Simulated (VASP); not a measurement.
# Ti5B7N12 in VASP: notebook, part 2 of 2

VASP 6.6.1.

### 3 Single point, PBE

The input, INCAR:

```
SYSTEM = Ti5B7N12
  PREC = Accurate
  ENCUT = 520
  EDIFF = 1E-6
  ISMEAR = -1
  SIGMA = 0.3447
  LREAL = .False.
  LASPH = .True.
  NELM = 120
  ALGO = Normal
  ISIF = 2
  LWAVE = .False.
  LCHARG = .True.
  GGA = PE
  LELF = .True.
  LVHAR = .True.
  NBANDS = 88
  ISYM = 0
  GGA_COMPAT = .False.
```

The input, KPOINTS:

```
Automatic mesh
0
Gamma
  1 1 1
  0.25 0.25 0.25
```

The input, POSCAR:

```
Ti5B7N12
1.0
    6.0637790000     -0.1437410000      0.1403350000
   -0.1437410000      6.1871700000     -0.0470690000
    0.1403350000     -0.0470690000      6.1640550000
Ti N B
5 12 7
Direct
    0.1437798491      0.2300571427      0.2653252144
    0.5713638177      0.2747809746      0.6539165086
    0.4351298044      0.8637848410      0.4158928737
    0.3036677665      0.6118194559      0.7558578750
    0.7397536715      0.5612868013      0.2174664043
    0.0219987821      0.7360993201      0.6062058596
    0.6015583310      0.8604127916      0.1479660842
    0.2193889900      0.2200580537      0.9394164975
    0.5920149128      0.5268148925      0.8614052336
    0.4059611363      0.1840973773      0.4103233543
    0.0027089342      0.5538745300      0.9809320588
    0.4670693244      0.9176994193      0.6823876523
    0.4452971913      0.1734806310      0.9616455042
    0.8897357684      0.3663291839      0.4860402250
    0.2770351414      0.5598866841      0.3974332772
    0.7951856482      0.0548021337      0.6441891099
    0.9925211982      0.9830847900      0.2864673264
    0.8422666412      0.5837624871      0.8012173200
    0.0535941479      0.5376459895      0.5317397921
    0.8131511652      0.9783898033      0.0915863439
    0.9238056831      0.9589896407      0.4987610287
    1.0061820589      0.1332633386      0.9164910133
   -0.0747768232     -0.0715020762      0.7988908720
    0.4884729235      0.9301897826      0.9342185064
```

Potentials or basis: VASP PAW PBE potentials, release 64 (Ti_sv, N, B).

On the command line:

```console
$ cat potpaw_PBE.64/Ti_sv/POTCAR potpaw_PBE.64/N/POTCAR potpaw_PBE.64/B/POTCAR > POTCAR
$ mpirun -np 1 vasp_std > vasp.out
```

OUTCAR:

```text
SYSTEM = Ti5B7N12
   PREC = Accurate
   ENCUT = 520
   EDIFF = 1E-6
   ISMEAR = -1
   LREAL = .False.
   LASPH = .True.
   NELM = 120
   ISIF = 2
   GGA = PE
   ISYM = 0

 ion  position               nearest neighbor table
   1  0.144  0.230  0.265-  17 1.75  10 1.90   8 2.04  14 2.20  15 2.31  22 2.40  21 2.52
   2  0.571  0.275  0.654-  10 1.91  16 1.97   9 2.00  13 2.11  14 2.20  12 2.28   4 2.75
   3  0.435  0.864  0.416-  12 1.69   7 1.90  10 2.00  15 2.07   4 2.70   5 2.91
   4  0.304  0.612  0.756-   9 1.99  19 2.13  12 2.14   6 2.16  15 2.24  11 2.26  24 2.49   3 2.70
                             2 2.75
   5  0.740  0.561  0.217-  11 2.11   7 2.13  14 2.31   3 2.91
   6  0.022  0.736  0.606-  19 1.32  21 1.69  23 1.77  18 1.83   4 2.16
   7  0.602  0.860  0.148-  20 1.48  24 1.59   3 1.90   5 2.13
   8  0.219  0.220  0.939-  22 1.39  13 1.43   1 2.04
   9  0.592  0.527  0.861-  18 1.57   4 1.99   2 2.00
  10  0.406  0.184  0.410-   1 1.90   2 1.91   3 2.00
  11  0.003  0.554  0.981-  18 1.53   5 2.11   4 2.26
  12  0.467  0.918  0.682-  24 1.56   3 1.69   4 2.14   2 2.28
  13  0.445  0.173  0.962-   8 1.43  24 1.55   2 2.11
  14  0.890  0.366  0.486-  19 1.45   1 2.20   2 2.20   5 2.31
[... 185 lines left out ...]
      1     -51.1085      2.00000
      2     -50.6892      2.00000
      3     -50.6677      2.00000
      4     -50.4704      2.00000
      5     -50.0741      2.00000
      6     -27.4428      2.00000
[... 74 lines left out ...]
     81       8.5579      0.01053
     82       8.7424      0.00618
 [bands above 82 left out]

------------------------ aborting loop because EDIFF is reached ----------------------------------------

  FORCE on cell =-STRESS in cart. coord.  units (eV):
  Direction    XX          YY          ZZ          XY          YZ          ZX
  --------------------------------------------------------------------------------------
  -------------------------------------------------------------------------------------
  Total       -1.6356855     29.4979854     13.3383021     -5.5698515      9.1406544     -1.4849102
  in kB      -11.3448407    204.5930878     92.5122305    -38.6315573     63.3980482    -10.2990888
  external PRESSURE =      95.2534926 kB  Pullay stress =       0.0000000 kB

 VOLUME and BASIS-vectors are now :
 -----------------------------------------------------------------------------
  energy-cutoff  :      520.00
  volume of cell :      231.00
      direct lattice vectors                 reciprocal lattice vectors
     6.063779000 -0.143741000  0.140335000     0.165090219  0.003807022 -0.003729484
    -0.143741000  6.187170000 -0.047069000     0.003807022  0.161721962  0.001148243
     0.140335000 -0.047069000  6.164055000    -0.003729484  0.001148243  0.162324545

 POSITION                                       TOTAL-FORCE (eV/Angst)
 -----------------------------------------------------------------------------------
      0.87601      1.39025      1.64483         2.424422      5.788119     -0.539213
      3.51689      1.58721      4.09803         0.614009     -1.817540     -0.867530
      2.57273      5.26226      2.58399        -3.124209     -0.360743     -3.601013
      1.85950      3.70620      4.67297         0.030013      0.757946      2.896184
      4.43554      3.35621      1.41787         0.503309     -1.277029     -2.178148
      0.11266      4.52268      3.70513        -4.211954      7.691782      4.732533
[... 16 lines left out ...]
      5.58900      5.57418      5.01054        -1.888109     -3.065979     -1.700351
      2.95939      5.64106      5.78334        -0.426390      1.682767     -0.648080
 -----------------------------------------------------------------------------------
    total drift:                                0.000093      0.000249      0.000087

  FREE ENERGIE OF THE ION-ELECTRON SYSTEM (eV)
  ---------------------------------------------------
  free  energy   TOTEN  =      -188.1857282448 eV

  energy  without entropy=     -185.1657404126  energy(sigma->0) =     -186.67573433
```

OSZICAR:

```text
N       E                     dE             d eps       ncg     rms          rms(c)
DAV:   1     0.190538429423E+04    0.19054E+04   -0.67428E+04   176   0.177E+03
DAV:   2     0.156404434749E+03   -0.17490E+04   -0.16713E+04   176   0.546E+02
DAV:   3    -0.200212525687E+03   -0.35662E+03   -0.34152E+03   248   0.215E+02
[... 14 lines left out ...]
DAV:  18    -0.188185725473E+03   -0.27758E-04   -0.18982E-04   248   0.734E-02    0.319E-02
DAV:  19    -0.188185732831E+03   -0.73576E-05   -0.64641E-05   264   0.495E-02    0.281E-02
DAV:  20    -0.188185728315E+03    0.45160E-05   -0.25549E-05   256   0.231E-02    0.135E-02
DAV:  21    -0.188185727673E+03    0.64219E-06   -0.11126E-05   176   0.112E-02    0.295E-03
DAV:  22    -0.188185728245E+03   -0.57223E-06   -0.43251E-06   120   0.501E-03
   1 F= -.18818573E+03 E0= -.18667573E+03  d E =-.301999E+01
```

stdout:

```text
POSCAR found type information on POSCAR TiN B
 POSCAR found :  3 types and      24 ions
 scaLAPACK will be used
 -----------------------------------------------------------------------------
|                                                                             |
|                                                                             |
|     You have a (more or less) 'large supercell' and for larger cells it     |
|     might be more efficient to use real-space projection operators.         |
|     Therefore, try LREAL= Auto in the INCAR file.                           |
|     Mind: For very accurate calculation, you might also keep the            |
|     reciprocal projection scheme (i.e. LREAL=.FALSE.).                      |
|                                                                             |
 -----------------------------------------------------------------------------

 LDA part: xc-table for (Slater+PW92), standard interpolation
 POSCAR, INCAR and KPOINTS ok, starting setup
 FFT: planning ... GRIDC
 FFT: planning ... GRID_SOFT
 FFT: planning ... GRID
 WAVECAR not read
 entering main loop
```

Run time: 2.2 min. Hardware: 1 thread of Intel Xeon 8259CL, shared host; peak memory 0.31 GiB.

Results:

| Quantity | Value |
| --- | --- |
| Free energy | -188.1857 eV |
| Pressure | 9.5 GPa |
| Largest force | 9.965 eV/Å |
| Band gap on the k mesh | zero (an odd number of electrons rules out a gap without spin polarisation) |

Forces on the atoms (eV/Å):
```
Ti   2.424  5.788 -0.539
Ti   0.614 -1.818 -0.868
Ti  -3.124 -0.361 -3.601
Ti   0.030  0.758  2.896
Ti   0.503 -1.277 -2.178
N   -4.212  7.692  4.733
N    2.249  0.626 -4.018
N    2.211  1.134 -0.445
N    3.172  1.323 -1.180
N   -0.316 -0.082 -0.326
N   -1.662  0.865 -0.566
N   -0.383 -2.521  8.408
N   -2.164 -1.845  0.031
N   -0.691  2.514 -1.592
N    0.389  0.179  1.792
N    1.038 -0.532  3.984
N   -2.653 -3.860 -3.033
B   -0.843  0.155  3.465
B    1.060 -4.507 -5.789
B    2.288 -0.021  1.450
B    1.599 -3.915 -1.970
B    0.786  1.089  1.696
B   -1.888 -3.066 -1.700
B   -0.426  1.683 -0.648
```

Caveat: the k points lie up to 1.04 Å⁻¹ apart, too coarse for converged energies and pressures of a metal; the atoms stand as in a frame of molecular dynamics; so wide a smearing shifts energies and pressures.

### 4 Single point, PBE

The input, INCAR:

```
SYSTEM = Ti5B7N12
PREC = Accurate ; ENCUT = 520
EDIFF = 1E-6 ; ISMEAR = -1
SIGMA = 0.3447 ; LREAL = .False.
LASPH = .True. ; NELM = 120
ALGO = Normal ; ISIF = 2
LWAVE = .False. ; LCHARG = .False.
GGA = PE ; ISYM = 0
NBANDS = 88 ; GGA_COMPAT = .False.
```

KPOINTS is that of step 3.

The input, POSCAR:

```
Ti5B7N12
1.0
    6.0637790000     -0.1437410000      0.1403350000
   -0.1437410000      6.1871700000     -0.0470690000
    0.1403350000     -0.0470690000      6.1640550000
Ti N B
5 12 7
Direct
    0.0774398290      0.3646809387      0.2757586765
    0.5504945024      0.2902157151      0.7260476290
    0.5041527023      0.9467456116      0.4086050659
    0.2648102006      0.5818650609      0.7655562235
    0.5865221847      0.3869616841      0.2338999747
   -0.0452059018      0.6175555258      0.5920237070
    0.7599366316      0.7909899736      0.1596886140
    0.2369452068      0.2549017221      0.9084651684
    0.6045822088      0.5861197764      0.7658213672
    0.3713934192      0.2166513509      0.4779425341
   -0.0105902177      0.4950981095      0.9984154832
    0.3657121078      0.8245375933      0.9275837012
    0.6011962188      0.1571122577      0.9892647365
    0.7637870781      0.2552491896      0.3602075686
    0.3595337710      0.6013614694      0.3873015914
    0.7546123278      0.0318387797      0.6278487292
    1.0553526806      0.9107091544      0.3668637367
    0.8249749727      0.6248123668      0.8607492033
    0.1661270631      0.6851035107      0.4497571316
    0.9760663418      0.9698058663      0.1843465904
    0.9205189487      0.8642843341      0.5455775415
    1.0660239866      0.1222207269      0.9700877639
   -0.0812370116     -0.0373397810      0.8239927856
    0.5372455111      0.9377071007      0.9818784204
```

Potentials or basis: VASP PAW PBE potentials, release 64 (Ti_sv, N, B).

On the command line:

```console
$ cat potpaw_PBE.64/Ti_sv/POTCAR potpaw_PBE.64/N/POTCAR potpaw_PBE.64/B/POTCAR > POTCAR
$ mpirun -np 1 vasp_std > vasp.out
```

OUTCAR:

```text
SYSTEM = Ti5B7N12
   PREC = Accurate
   ENCUT = 520
   EDIFF = 1E-6
   ISMEAR = -1
   LREAL = .False.
   LASPH = .True.
   NELM = 120
   ISIF = 2
   GGA = PE
   ISYM = 0

 ion  position               nearest neighbor table
   1  0.077  0.365  0.276-  11 2.01  14 2.04  19 2.29  15 2.32  22 2.39
   2  0.550  0.290  0.726-   9 1.86  13 1.88  10 1.95  16 2.13   8 2.17   4 2.56   3 2.88
   3  0.504  0.947  0.409-  10 1.92  16 2.12  15 2.28   2 2.88
   4  0.265  0.582  0.766-  12 1.88   9 2.06  19 2.18  11 2.20   8 2.22   6 2.23   2 2.56
   5  0.587  0.387  0.234-  14 1.61  13 2.06  15 2.14  10 2.20
   6  0.955  0.618  0.592-  19 1.56  21 1.58  18 1.80   4 2.23
[... 283 lines left out ...]
  Total        8.8827547      9.4229800     11.2416599     -3.5121656     -1.4532171      2.8924326
  in kB       61.6092997     65.3562115     77.9702707    -24.3597928    -10.0792705     20.0614280
  external PRESSURE =      68.3119273 kB  Pullay stress =       0.0000000 kB

 VOLUME and BASIS-vectors are now :
 -----------------------------------------------------------------------------
  energy-cutoff  :      520.00
  volume of cell :      231.00
      direct lattice vectors                 reciprocal lattice vectors
     6.063779000 -0.143741000  0.140335000     0.165090219  0.003807022 -0.003729484
    -0.143741000  6.187170000 -0.047069000     0.003807022  0.161721962  0.001148243
     0.140335000 -0.047069000  6.164055000    -0.003729484  0.001148243  0.162324545

 POSITION                                       TOTAL-FORCE (eV/Angst)
 -----------------------------------------------------------------------------------
      0.45586      2.23223      1.69349        -0.427987     -1.157908     -0.986189
      3.39825      1.68231      4.53899         0.915401     -1.759891     -1.250127
      2.97833      5.76598      2.54485         0.991416     -0.326452     -0.279188
      1.62955      3.52600      4.72871        -0.917247      0.280631      3.090149
      3.53374      2.29888      1.50587        -3.808816      3.328868     -2.979874
      5.78397      3.65581      3.75419         2.546096      1.437674     -0.902128
[... 16 lines left out ...]
      5.54844      5.78529      5.16276        -3.699874      0.142331     -1.749131
      3.26074      5.67831      6.08361         4.123942      1.886169      2.482405
 -----------------------------------------------------------------------------------
    total drift:                               -0.000051      0.000087     -0.000559

  FREE ENERGIE OF THE ION-ELECTRON SYSTEM (eV)
  ---------------------------------------------------
  free  energy   TOTEN  =      -188.5319878664 eV

  energy  without entropy=     -185.5789907420  energy(sigma->0) =     -187.05548930
```

Run time: 1.9 min. Hardware: 1 thread of Intel Xeon 8259CL, shared host; peak memory 0.31 GiB.

What came out:

```
Free energy            : -188.5320 eV
Pressure               : 6.8 GPa
Largest force          : 6.718 eV/Å
Band gap on the k mesh : zero (an odd number of electrons rules out a gap without spin polarisation)
```

Forces in eV/Å, atoms in the order of the input:
```
Ti  -0.428 -1.158 -0.986
Ti   0.915 -1.760 -1.250
Ti   0.991 -0.326 -0.279
Ti  -0.917  0.281  3.090
Ti  -3.809  3.329 -2.980
N    2.546  1.438 -0.902
N   -0.943  2.713 -1.771
N    2.752  2.760 -0.331
N    0.860 -1.460  1.257
N   -1.009 -0.533 -1.735
N   -1.643  1.747  0.064
N   -4.242 -2.791 -1.333
N   -0.009  0.125  2.251
N    5.664 -1.645  2.057
N    0.655  0.673  0.009
N    1.610 -3.728  2.045
N    5.760 -2.035  2.795
B    0.781 -0.689  0.188
B   -3.382  2.692 -1.418
B   -4.017 -0.776 -3.258
B   -2.642 -0.385  1.685
B    0.083 -0.500  0.068
B   -3.700  0.142 -1.749
B    4.124  1.886  2.482
```

Levels at points of the mesh, in eV from the Fermi level:
| k point | band 67 | band 68 | band 69 | band 70 | band 71 | band 72 | band 73 | band 74 |
| --- | --- | --- | --- | --- | --- | --- | --- | --- |
| (0.25, 0.25, 0.25) | -1.21 | -0.90 | -0.60 | -0.26 | 0.07 | 0.41 | 0.54 | 0.80 |

Caveat: the k points lie up to 1.04 Å⁻¹ apart, too coarse for converged energies and pressures of a metal; the atoms stand as in a frame of molecular dynamics; so wide a smearing shifts energies and pressures.

### 5 Overview

| cell | gap on the mesh (eV) | pressure (GPa) | largest force (eV/Å) |
| --- | --- | --- | --- |
| as given, atomic positions A | none | 26.0 | 20.20 |
| as given, atomic positions B | none | 9.5 | 9.96 |
| as given, atomic positions C | none | 6.8 | 6.72 |

Alike in all rows: task single point; level PBE; potentials or basis VASP PAW PBE potentials, release 64 (Ti_sv, N, B); no spin polarisation; k mesh 1 × 1 × 1, shifted; cutoff (eV) 520; smearing fermi-dirac 0.3447 eV.

Caveats: all runs use coarse meshes; the atoms stand as in a frame of molecular dynamics; so wide a smearing shifts energies and pressures; the standard files for N, O and F lose accuracy on very short bonds (at least some runs).

Absolute energies hang on the potentials; compare differences alone.
